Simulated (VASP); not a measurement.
Here is the system:

```
CELL_PARAMETERS angstrom
      2.82869     1.63315     2.31591
     -2.82869     1.63315     2.31591
      0.00000    -3.26629     2.31591
ATOMIC_POSITIONS crystal
  K  0.98575 0.98575 0.98575
  Nb 0.49605 0.49605 0.49605
  O  0.96959 0.47104 0.47104
  O  0.47104 0.96959 0.47104
  O  0.47104 0.47104 0.96959
```

The numbers are results of PBEsol GGA, VASP's PBE PAW potentials (set 64) (plane waves; VASP), not measurements. Settings: 520 eV cut-off, 7×7×7 Γ-centred mesh, Gaussian smearing of 0.010 eV, potentials K_sv Nb_sv O.

Task: What does the run give for the energy per atom (σ→0)?

Result: 
```
Quantity                        Value
---------------------  --------------
energy per atom (σ→0)  -8.146 eV/atom
```

Only differences to runs with the same potentials and settings are physical.

The structure comes from a computed database's KNbO3 entry (R3m); how it stands against other phases isn't given here. It was relaxed first.
